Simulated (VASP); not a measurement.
Computed with PBE GGA, VASP's PBE PAW potentials (set 64) (plane waves; VASP 6.6.1).

A VASP calculation is set up with these files.

**KPOINTS**
```
Regular mesh
0
gamma
  5 5 5
```

**INCAR**
```
ALGO = Normal
EDIFF = 1E-7
ENCUT = 520
GGA = PE
ISIF = 2
ISMEAR = -5
LASPH = .True.
LCHARG = .True.
LEFG = .True.
LMAXMIX = 4
LORBIT = 11
LREAL = .False.
LWAVE = .False.
NEDOS = 601
NELM = 100
PREC = Accurate
SYSTEM = CsPbCl3
```

File POSCAR:
```
CsPbCl3
1
    5.7312567837     0.0000000000    -0.0000000000
    0.0000000000     5.7312567837     0.0000000000
    0.0000000000    -0.0000000000     5.7312567837
Cs Pb Cl
1 1 3
Direct
  0.0000000000   0.0000000000   0.0000000000
  0.5000000000   0.5000000000   0.5000000000
  0.5000000000   0.0000000000   0.5000000000
  0.0000000000   0.5000000000   0.5000000000
  0.5000000000   0.5000000000   0.0000000000
```

POTCAR, in this order: Cs_sv Pb_d Cl (PBE.64 set). Program: vasp_std.

What VASP printed:

### OUTCAR
```
 ion  position               nearest neighbor table
   1  0.000  0.000  0.000-
   2  0.500  0.500  0.500-   3 2.87   4 2.87   5 2.87   5 2.87   3 2.87   4 2.87
   3  0.500  0.000  0.500-   2 2.87   2 2.87
   4  0.000  0.500  0.500-   2 2.87   2 2.87
   5  0.500  0.500  0.000-   2 2.87   2 2.87
  LATTYP: Found a simple cubic cell.
 ALAT       =     5.7312567837
 Subroutine PRICEL returns:
 Original cell was already a primitive cell.
 Subroutine GETGRP returns: Found 48 space group operations
The static configuration has the point symmetry O_h .
The dynamic configuration has the point symmetry O_h .
 Subroutine INISYM returns: Found 48 space group operations
 Subroutine IBZKPT returns following result:
 Found     10 irreducible k-points:

 Following reciprocal coordinates:
            Coordinates               Weight
  0.000000  0.000000  0.000000      1.000000
  0.200000  0.000000  0.000000      6.000000
  0.400000  0.000000  0.000000      6.000000
  0.200000  0.200000  0.000000     12.000000
  0.400000  0.200000  0.000000     24.000000
  0.400000  0.400000  0.000000     12.000000
  0.200000  0.200000  0.200000      8.000000
  0.400000  0.200000  0.200000     24.000000
  0.400000  0.400000  0.200000     24.000000
  0.400000  0.400000  0.400000      8.000000
   k-points           NKPTS =     10   k-points in BZ     NKDIM =     10   number of bands    NBANDS=     26
   number of dos      NEDOS =    601   number of ions     NIONS =      5
   total plane-waves  NPLWV = 110592
   dimension x,y,z NGX =    48 NGY =   48 NGZ =   48
   dimension x,y,z NGXF=    96 NGYF=   96 NGZF=   96
   ions per type =               1   1   3
   PREC   = accura    normal or accurate (medium, high low for compatibility)
   ISTART =      0    job   : 0-new  1-cont  2-samecut
   ICHARG =      2    charge: 1-file 2-atom 10-const
   ISPIN  =      1    spin polarized calculation?
   LNONCOLLINEAR =      F non collinear calculations
   LSORBIT =      F    spin-orbit coupling
   INIWAV =      1    electr: 0-lowe 1-rand  2-diag
   ENCUT  =  520.0 eV  38.22 Ry    6.18 a.u.  10.66 10.66 10.66*2*pi/ulx,y,z
   NELM   =    100;   NELMIN=  2; NELMDL= -5     # of ELM steps
   EDIFF  = 0.1E-06   stopping-criterion for ELM
   LREAL  =      F    real-space projection
   NLSPLINE    = F    spline interpolate recip. space projectors
   LMAXMIX     =    4 max onsite mixed and CHGCAR
   VOSKOWN=      0    Vosko Wilk Nusair interpolation
   EDIFFG = 0.1E-05   stopping-criterion for IOM
   NSW    =      0    number of steps for IOM
   NBLOCK =      1;   KBLOCK =      1    inner block; outer block
   IBRION =     -1    ionic relax: 0-MD 1-quasi-New 2-CG
   NFREE  =      0    steps in history (QN), initial steepest desc. (CG)
   ISIF   =      2    stress and relaxation
   ISYM   =      2    0-nonsym 1-usesym 2-fastsym
   TEIN   =    0.0    initial temperature
   TEBEG  =    0.0;   TEEND  =   0.0 temperature during run
   SMASS  =  -3.00    Nose mass-parameter (am)
   PSTRESS=    0.0 pullay stress
   NELECT =      44.0000    total number of electrons
   EFERMI =   0.00;   METHOD = LEGACY
   ISMEAR =    -5;   SIGMA  =   0.20  broadening in eV -4-tet -1-fermi 0-gaus
   IALGO  =     38    algorithm
   LDIAG  =      T    sub-space diagonalisation (order eigenvalues)
   IMIX   =      4    mixing-type and parameters
     AMIX     =   0.40;   BMIX     =  1.00
     AMIX_MAG =   1.60;   BMIX_MAG =  1.00
     AMIN     =   0.10
   GGA     = PE    functional components
   VOSKOWN =     0    Vosko Wilk Nusair interpolation
   LHFCALC =     F    Hartree Fock is set to
   LHFONE  =     F    Hartree Fock one center treatment
   AEXX    =    0.0000 exact exchange contribution
   IVDW    =     0    specifies the selected vdW correction
...
```

**OSZICAR**
```
       N       E                     dE             d eps       ncg     rms          rms(c)
DAV:   1     0.422094308899E+03    0.42209E+03   -0.19198E+04   520   0.153E+03
DAV:   2     0.324816135297E+02   -0.38961E+03   -0.38163E+03   682   0.349E+02
DAV:   3    -0.165077818187E+02   -0.48989E+02   -0.48639E+02   588   0.134E+02
DAV:   4    -0.184815528032E+02   -0.19738E+01   -0.19682E+01   752   0.354E+01
DAV:   5    -0.185412930186E+02   -0.59740E-01   -0.59637E-01   656   0.483E+00    0.495E+00
DAV:   6    -0.176040462631E+02    0.93725E+00   -0.19800E+00   730   0.161E+01    0.330E+00
DAV:   7    -0.175578182610E+02    0.46228E-01   -0.71883E-01   792   0.503E+00    0.187E+00
DAV:   8    -0.175726826343E+02   -0.14864E-01   -0.97010E-02   708   0.261E+00    0.314E-01
DAV:   9    -0.175698918991E+02    0.27907E-02   -0.29449E-02   800   0.132E+00    0.142E-01
DAV:  10    -0.175705380778E+02   -0.64618E-03   -0.28785E-03   616   0.359E-01    0.394E-02
DAV:  11    -0.175706288955E+02   -0.90818E-04   -0.22391E-04   704   0.120E-01    0.122E-02
DAV:  12    -0.175706333624E+02   -0.44669E-05   -0.33383E-05   694   0.626E-02    0.103E-02
DAV:  13    -0.175706319287E+02    0.14337E-05   -0.54661E-06   766   0.121E-02    0.216E-03
DAV:  14    -0.175706319653E+02   -0.36670E-07   -0.90730E-07   642   0.840E-03
   1 F= -.17570632E+02 E0= -.17570632E+02  d E =0.000000E+00
```

### OUTCAR
```
------------------------ aborting loop because EDIFF is reached ----------------------------------------
  FORCE on cell =-STRESS in cart. coord.  units (eV):
  Direction    XX          YY          ZZ          XY          YZ          ZX
  --------------------------------------------------------------------------------------
  Total       -0.0232826     -0.0232826     -0.0232826     -0.0000000     -0.0000000      0.0000000
  in kB       -0.1981494     -0.1981494     -0.1981494     -0.0000000     -0.0000000      0.0000000
  external PRESSURE =      -0.1981494 kB  Pullay stress =       0.0000000 kB
  volume of cell :      188.26
      direct lattice vectors                 reciprocal lattice vectors
     5.731256784  0.000000000  0.000000000     0.174481800  0.000000000  0.000000000
     0.000000000  5.731256784  0.000000000     0.000000000  0.174481800  0.000000000
     0.000000000  0.000000000  5.731256784     0.000000000  0.000000000  0.174481800
 POSITION                                       TOTAL-FORCE (eV/Angst)
 -----------------------------------------------------------------------------------
      0.00000      0.00000      0.00000         0.000000      0.000000      0.000000
      2.86563      2.86563      2.86563         0.000000      0.000000      0.000000
      2.86563      0.00000      2.86563         0.000000      0.000000      0.000000
      0.00000      2.86563      2.86563         0.000000      0.000000      0.000000
      2.86563      2.86563      0.00000         0.000000      0.000000      0.000000
 -----------------------------------------------------------------------------------
    total drift:                                0.000000     -0.000000     -0.000000
  FREE ENERGIE OF THE ION-ELECTRON SYSTEM (eV)
  ---------------------------------------------------
  free  energy   TOTEN  =       -17.5706319653 eV

  energy  without entropy=      -17.5706319653  energy(sigma->0) =      -17.57063197

 total charge

# of ion       s       p       d       tot
------------------------------------------
    1        1.829   4.713   0.009   6.551
    2        1.515   0.408   9.854  11.777
    3        1.599   3.523   0.000   5.122
    4        1.599   3.523   0.000   5.122
    5        1.599   3.523   0.000   5.122
--------------------------------------------------
tot          8.141  15.689   9.863  33.693
```
(Selected blocks of OUTCAR.)

File OUTCAR:
```
 val. band max:        0.4768824395   @ k =   0.4000   0.4000   0.4000

 cond. band min:       3.5734720063   @ k =   0.4000   0.4000   0.4000


 Fermi energy:         0.4918049027

 k-point     1 :       0.0000    0.0000    0.0000
  band No.  band energies     occupation
      1     -20.0606      2.00000
      2     -15.5287      2.00000
      3     -15.5287      2.00000
      4     -15.3677      2.00000
      5     -15.3677      2.00000
      6     -15.3677      2.00000
      7     -13.5736      2.00000
      8     -12.8884      2.00000
      9     -12.8884      2.00000
     10      -6.8466      2.00000
     11      -6.8466      2.00000
     12      -6.8466      2.00000
     13      -5.4756      2.00000
     14      -3.0548      2.00000
     15      -3.0548      2.00000
     16      -3.0548      2.00000
     17      -1.1540      2.00000
     18      -1.1540      2.00000
     19      -1.1540      2.00000
     20      -1.0763      2.00000
     21      -1.0763      2.00000
     22      -1.0763      2.00000
     23       4.6441      0.00000
     24       5.7183      0.00000
     25       5.7183      0.00000
     26       6.6056      0.00000

 k-point     2 :       0.2000    0.0000    0.0000
  band No.  band energies     occupation
      1     -20.0601      2.00000
      2     -15.5287      2.00000
      3     -15.5043      2.00000
      4     -15.3680      2.00000
      5     -15.3680      2.00000
      6     -15.3677      2.00000
      7     -13.5327      2.00000
      8     -12.9712      2.00000
      9     -12.8878      2.00000
     10      -6.8446      2.00000
     11      -6.8417      2.00000
     12      -6.8417      2.00000
     13      -5.8221      2.00000
     14      -3.0299      2.00000
     15      -3.0299      2.00000
     16      -2.3983      2.00000
     17      -1.1881      2.00000
     18      -1.1852      2.00000
     19      -1.1852      2.00000
     20      -1.1073      2.00000
     21      -1.1073      2.00000
     22      -1.0666      2.00000
...
```

Unless said otherwise, spin-orbit coupling is left out, though it shifts the bands of the heavy elements here.

The compound is CsPbCl3 in the cubic perovskite structure, the ideal cubic form; the compound distorts at low or room temperature. It was relaxed first, which changed the volume by +7 %. The band edges printed are only those on the k-mesh: the Γ-centred 5 × 5 × 5 mesh misses the zone corner R, where the cubic perovskite has its valence band maximum and conduction band minimum, so the gap between them comes out clearly too wide for PBE.
